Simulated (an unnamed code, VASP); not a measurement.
## Pt16CO (Pt(100)): VASP beside the unnamed code

Aim: how closely do two programs agree when they are given the same cell, functional and k mesh? The structure shown is the end of the VASP relaxation below.

Program: the unnamed code. Level of theory: plane waves, with VASP 6.6.1 beside it; single point at PBEsol. Results are calculated unless marked as measured.

### Step 1. Starting point

The cell holds 18 atoms: 16 Pt, 1 C and 1 O. Its edges and angles: a = 5.538 Å, b = 5.538 Å, c = 20.874 Å, α = 90.0°, β = 90.0°, γ = 90.0°. It derives from Pt. As first built, before any earlier steps moved the atoms (in the runner's words): CO over the ontop site of Pt(100). Vacuum lies along c.

### Step 2. VASP: relaxation, PBEsol

This run makes the geometry at which the two programs are then compared.

Lines of VASP's logs that name or quote its potential files are left out.

Input file INCAR:

```
SYSTEM = Pt16CO
PREC = Normal
ENCUT = 440
EDIFF = 1E-05
NELM = 120
ISMEAR = 1
SIGMA = 0.15
LREAL = Auto
ALGO = Fast
GGA = PS
NBANDS = 105
LASPH = .TRUE.
LORBIT = 11
LWAVE = .FALSE.
LCHARG = .FALSE.
KPAR = 2
NCORE = 2
IBRION = 2
NSW = 50
ISIF = 2
EDIFFG = -0.03
POTIM = 0.25
MAXMIX = 40
IDIPOL = 3
LDIPOL = .TRUE.
DIPOL = 0.5 0.5 0.527
```

Input file POSCAR:

```
Pt16CO
1.0
    5.5379213700      0.0000000000      0.0000000000
    0.0000000000      5.5379213700      0.0000000000
    0.0000000000      0.0000000000     20.8738526316
Pt C O
16 1 1
Selective dynamics
Direct
    0.2500000000      0.2500000000      0.3593011900  F F F
    0.7500000000      0.2500000000      0.3593011900  F F F
    0.2500000000      0.7500000000      0.3593011900  F F F
    0.7500000000      0.7500000000      0.3593011900  F F F
    0.0000000000      0.0000000000      0.4531004000  F F F
    0.5000000000      0.0000000000      0.4531004000  F F F
    0.0000000000      0.5000000000      0.4531004000  F F F
    0.5000000000      0.5000000000      0.4531004000  F F F
    0.2476847058      0.2476847058      0.5454108543  T T T
    0.7523152942      0.2476847058      0.5454108543  T T T
    0.2476847058      0.7523152942      0.5454108543  T T T
    0.7523152942      0.7523152942      0.5454108543  T T T
    0.0000000000      0.0000000000      0.6459553757  T T T
    0.5000000000      0.0000000000      0.6343333875  T T T
    0.0000000000      0.5000000000      0.6343333875  T T T
    0.5000000000      0.5000000000      0.6356208686  T T T
    0.0000000000      0.0000000000      0.7335750793  T T T
    0.0000000000      0.0000000000      0.7889832777  T T T
```

Input file KPOINTS:

```
Automatic mesh
0
Gamma
4 4 1
0 0 0
```

The projector-augmented-wave data sets are Pt, C and O (PBE family, release 64).

The run is started by

```sh
mpirun -np 4 vasp_std
```

Numbers of over 12 decimals in the logs are rounded to 6 here.

Output:

```text
[banner, memory and clock lines left out]
running    4 mpi-ranks, on    1 nodes
 distrk:  each k-point on    2 cores,    2 groups
 distr:  one band on    2 cores,    1 groups

 POSCAR found type information on POSCAR PtC O
 POSCAR found :  3 types and      18 ions
|                                                                             |
|               ----> ADVICE to this user running VASP <----                  |
|                                                                             |
|     You enforced a specific xc type in the INCAR file but a different       |
|     [... a line on the potential file left out ...]
|     I HOPE YOU KNOW WHAT YOU ARE DOING!                                     |
|                                                                             |

 LDA part: xc-table for (Slater+PW92), standard interpolation
 POSCAR, INCAR and KPOINTS ok, starting setup
 FFT: planning ... GRIDC
 FFT: planning ... GRID_SOFT
 FFT: planning ... GRID
 WAVECAR not read
 entering main loop
       N       E                     dE             d eps       ncg     rms          rms(c)
DAV:   1     0.108244714733E+04    0.10824E+04   -0.70985E+04  1260   0.123E+03
DAV:   2    -0.483667306424E+02   -0.11308E+04   -0.10582E+04  1496   0.278E+02
DAV:   3    -0.126221424317E+03   -0.77855E+02   -0.72118E+02  1485   0.686E+01
DAV:   4    -0.128885549857E+03   -0.26641E+01   -0.26068E+01  1656   0.126E+01
DAV:   5    -0.128958540345E+03   -0.72990E-01   -0.72819E-01  1576   0.204E+00    0.487E+01
RMM:   6    -0.126704236325E+03    0.22543E+01   -0.26080E+01  1262   0.156E+01    0.397E+01
RMM:   7    -0.192005261036E+03   -0.65301E+02   -0.81470E+01  1484   0.171E+01    0.607E+01
RMM:   8    -0.144866126971E+03    0.47139E+02   -0.40375E+01  1312   0.136E+01    0.379E+01
RMM:   9    -0.129514217205E+03    0.15352E+02   -0.19189E+01  1278   0.114E+01    0.232E+01
RMM:  10    -0.122364679816E+03    0.71495E+01   -0.13572E+01  1273   0.877E+00    0.143E+01
RMM:  11    -0.121241102801E+03    0.11236E+01   -0.41621E+00  1269   0.503E+00    0.108E+01
RMM:  12    -0.120161346918E+03    0.10798E+01   -0.10894E+00  1264   0.276E+00    0.440E+00
RMM:  13    -0.120119378265E+03    0.41969E-01   -0.21491E-01  1293   0.989E-01    0.305E+00
RMM:  14    -0.120112333712E+03    0.70446E-02   -0.72590E-02  1306   0.610E-01    0.266E+00
RMM:  15    -0.120117240463E+03   -0.49068E-02   -0.61702E-02  1271   0.632E-01    0.189E+00
RMM:  16    -0.120100887231E+03    0.16353E-01   -0.32790E-02  1268   0.480E-01    0.112E+00
RMM:  17    -0.120087749107E+03    0.13138E-01   -0.11395E-02  1264   0.276E-01    0.448E-01
RMM:  18    -0.120087043642E+03    0.70547E-03   -0.40709E-03  1325   0.131E-01    0.473E-01
RMM:  19    -0.120085452458E+03    0.15912E-02   -0.17110E-03  1276   0.102E-01    0.289E-01
RMM:  20    -0.120084352397E+03    0.11001E-02   -0.20949E-03  1302   0.104E-01    0.121E-01
RMM:  21    -0.120084471627E+03   -0.11923E-03   -0.37290E-04  1316   0.442E-02    0.152E-01
RMM:  22    -0.120084283003E+03    0.18862E-03   -0.23778E-04  1257   0.340E-02    0.427E-02
RMM:  23    -0.120084289509E+03   -0.65060E-05   -0.81219E-05  1105   0.179E-02
   1 F= -.12008429E+03 E0= -.12008398E+03  d E =-.120084E+03
[... from here on, the cycles between the ionic steps are left out ...]
   2 F= -.12008354E+03 E0= -.12008306E+03  d E =0.747140E-03
   3 F= -.12008452E+03 E0= -.12008414E+03  d E =-.234296E-03
   4 F= -.12008454E+03 E0= -.12008416E+03  d E =-.245767E-03
   5 F= -.12008469E+03 E0= -.12008425E+03  d E =-.158228E-03
   6 F= -.12008478E+03 E0= -.12008427E+03  d E =-.244199E-03
   7 F= -.12008487E+03 E0= -.12008432E+03  d E =-.944994E-04
   8 F= -.12008488E+03 E0= -.12008431E+03  d E =-.986653E-04
   9 F= -.12008492E+03 E0= -.12008433E+03  d E =-.410412E-04
  10 F= -.12008500E+03 E0= -.12008437E+03  d E =-.117852E-03
 curvature:  -2.07 expect dE=-0.318E-03 dE for cont linesearch -0.734E-07
 trial: gam=-0.11906 g(F)=  0.154E-03 g(S)=  0.000E+00 ort = 0.104E-04 (trialstep = 0.181E+00)
 search vector abs. value=  0.194E-03
 bond charge predicted
       N       E                     dE             d eps       ncg     rms          rms(c)
DAV:   1    -0.120085009128E+03   -0.19240E-04   -0.82330E-04  1309   0.767E-02    0.119E-02
RMM:   2    -0.120085009899E+03   -0.77035E-06   -0.14484E-05   711   0.111E-02
  11 F= -.12008501E+03 E0= -.12008439E+03  d E =-.139067E-04
 trial-energy change:   -0.000014  1 .order   -0.000013   -0.000028    0.000001
 step:   0.1772(harm=  0.1772)  dis= 0.00016  next Energy=  -120.085009 (dE=-0.135E-04)
 reached required accuracy - stopping structural energy minimisation
```

Hardware: 4 MPI ranks of Intel Xeon 6975P-C (Granite Rapids), shared host.

OUTCAR, selected parts (step 2):

```text
ion  position               nearest neighbor table
   1  0.250  0.250  0.359-   2 2.77   3 2.77   3 2.77   2 2.77   7 2.77   8 2.77   5 2.77   6 2.77

  LATTYP: Found a simple tetragonal cell.
 ALAT       =     5.5379213700
 C/A-ratio  =     3.7692576758

 Subroutine GETGRP returns: Found  8 space group operations
 (whereof  8 operations were pure point group operations)

The static configuration has the point symmetry C_4v.

 Found      6 irreducible k-points:

   k-points           NKPTS =      6   k-points in BZ     NKDIM =      6   number of bands    NBANDS=    105

   dimension x,y,z NGX =    28 NGY =   28 NGZ =  108
   dimension x,y,z NGXF=    56 NGYF=   56 NGZF=  216

   ENCUT  =  440.0 eV  32.34 Ry    5.69 a.u.   9.47  9.47 35.70*2*pi/ulx,y,z

   NELECT =     170.0000    total number of electrons

 k-points in reciprocal lattice and weights: Automatic mesh
   0.00000000  0.00000000  0.00000000       0.062
   0.25000000  0.00000000  0.00000000       0.250
   0.50000000  0.00000000  0.00000000       0.125
   0.25000000  0.25000000  0.00000000       0.250
   0.50000000  0.25000000  0.00000000       0.250
   0.50000000  0.50000000  0.00000000       0.062

 dipolmoment           0.000000      0.000000      0.000387 electrons x Angstroem

 average (electrostatic) potential at core
       1 -72.4002       2 -72.4002       3 -72.4002       4 -72.4002       5 -73.1541
       6 -73.1094       7 -73.1094       8 -72.9338       9 -73.1480      10 -73.1480
      11 -73.1480      12 -73.1480      13 -73.4902      14 -72.5551      15 -72.5551
      16 -72.4157      17 -56.5483      18 -76.7387

 E-fermi :   0.8788

 k-point     1 :       0.0000    0.0000    0.0000
  band No.  band energies     occupation
    ...
     77       0.7403      2.03042
     78       0.7403      2.03042
     79       0.7514      2.00325
     80       0.8628      1.17963
     81       0.8741      1.05272
     82       1.0095     -0.01213
     83       1.1047     -0.05477
     84       1.1047     -0.05477
     85       1.3310     -0.00017
     86       1.4166     -0.00000
    ...

 k-point     2 :       0.2500    0.0000    0.0000
  band No.  band energies     occupation
    ...
     81       0.7474      2.01400
     82       0.7522      2.00100
     83       0.7810      1.88404
     84       0.7906      1.82954
     85       0.8407      1.41518
     86       0.9593      0.22107
     87       1.1427     -0.03208
     88       1.1922     -0.01185
     89       1.1980     -0.01035
     90       1.2820     -0.00096
    ...

 k-point     3 :       0.5000    0.0000    0.0000
  band No.  band energies     occupation
    ...
     79       0.4125      2.00010
     80       0.4139      2.00011
     81       0.4357      2.00024
     82       0.8261      1.55604
     83       0.8751      1.04204
     84       0.9282      0.47526
     85       0.9780      0.10866
     86       0.9807      0.09527
     87       1.0062     -0.00323
     88       1.0146     -0.02452
    ...

  Total      -12.3079193    -12.3079193     -3.9578263      0.0000000      0.0000000     -0.0000000
  in kB      -30.8034271    -30.8034271     -9.9053798      0.0000000      0.0000000     -0.0000000
  external PRESSURE =     -23.8374114 kB  Pullay stress =       0.0000000 kB

  energy-cutoff  :      440.00
  volume of cell :      640.17
      direct lattice vectors                 reciprocal lattice vectors
     5.537921370  0.000000000  0.000000000     0.180573167  0.000000000  0.000000000
     0.000000000  5.537921370  0.000000000     0.000000000  0.180573167  0.000000000
     0.000000000  0.000000000 20.873852632     0.000000000  0.000000000  0.047906825

 POSITION                                       TOTAL-FORCE (eV/Angst)
 -----------------------------------------------------------------------------------
      1.38448      1.38448      7.50000         0.021989      0.021989      0.523509
      4.15344      1.38448      7.50000        -0.021989      0.021989      0.523509
      1.38448      4.15344      7.50000         0.021989     -0.021989      0.523509
      4.15344      4.15344      7.50000        -0.021989     -0.021989      0.523509
      0.00000      0.00000      9.45795         0.000000     -0.000000     -0.612444
      2.76896      0.00000      9.45795         0.000000     -0.000000     -0.347436
      0.00000      2.76896      9.45795         0.000000     -0.000000     -0.347436
      2.76896      2.76896      9.45795         0.000000     -0.000000     -0.863893
      1.37151      1.37151     11.38412         0.003375      0.003375      0.006462
      4.16641      1.37151     11.38412        -0.003375      0.003375      0.006462
      1.37151      4.16641     11.38412         0.003375     -0.003375      0.006462
      4.16641      4.16641     11.38412        -0.003375     -0.003375      0.006462
      0.00000      0.00000     13.48856         0.000000     -0.000000      0.018403
      2.76896      0.00000     13.23757         0.000000     -0.000000     -0.002055
      0.00000      2.76896     13.23757         0.000000     -0.000000     -0.002055
      2.76896      2.76896     13.27272         0.000000     -0.000000      0.001178
      0.00000      0.00000     15.31706         0.000000     -0.000000      0.019559
      0.00000      0.00000     16.47474        -0.000000     -0.000000      0.016297
 -----------------------------------------------------------------------------------
    total drift:                                0.000000      0.000000     -0.103125

  FREE ENERGIE OF THE ION-ELECTRON SYSTEM (eV)
  ---------------------------------------------------
  free  energy   TOTEN  =      -120.0850098986 eV

  energy  without entropy=     -120.0831441291  energy(sigma->0) =     -120.08438798

 reached required accuracy - stopping structural energy minimisation

 vacuum level on the upper side and lower side of the slab         6.503         6.518

 total charge
# of ion       s       p       d       tot
------------------------------------------
    1        0.618   0.417   8.031   9.067
    2        0.618   0.417   8.031   9.067
    3        0.618   0.417   8.031   9.067
    4        0.618   0.417   8.031   9.067
    5        0.639   0.632   8.019   9.289
    6        0.637   0.624   8.022   9.283
    7        0.637   0.624   8.022   9.283
    8        0.630   0.608   8.048   9.286
    9        0.646   0.642   8.035   9.323
   10        0.646   0.642   8.035   9.323
   11        0.646   0.642   8.035   9.323
   12        0.646   0.642   8.035   9.323
   13        0.705   0.711   8.051   9.467
   14        0.630   0.464   8.052   9.146
   15        0.630   0.464   8.052   9.146
   16        0.628   0.438   8.051   9.117
   17        0.950   1.585   0.000   2.535
   18        1.626   3.524   0.000   5.150
--------------------------------------------------
tot         12.767  13.913 128.580 155.260

[... 3 further parts left out ...]
```

[end of part 1 of 2]

[Lines on the potential files, build, host, timing and source positions are cut from VASP's logs without a mark.]

[Logs are printed without paths, hosts, clocks, repeated set-up lines and the standing remarks that a program may print on its own settings, such as how far it seeks lower states.]

[Hosts, paths, dates, database ids (printed as entryN), source tags and the programs' standing remarks are cut or masked in the printed files.]
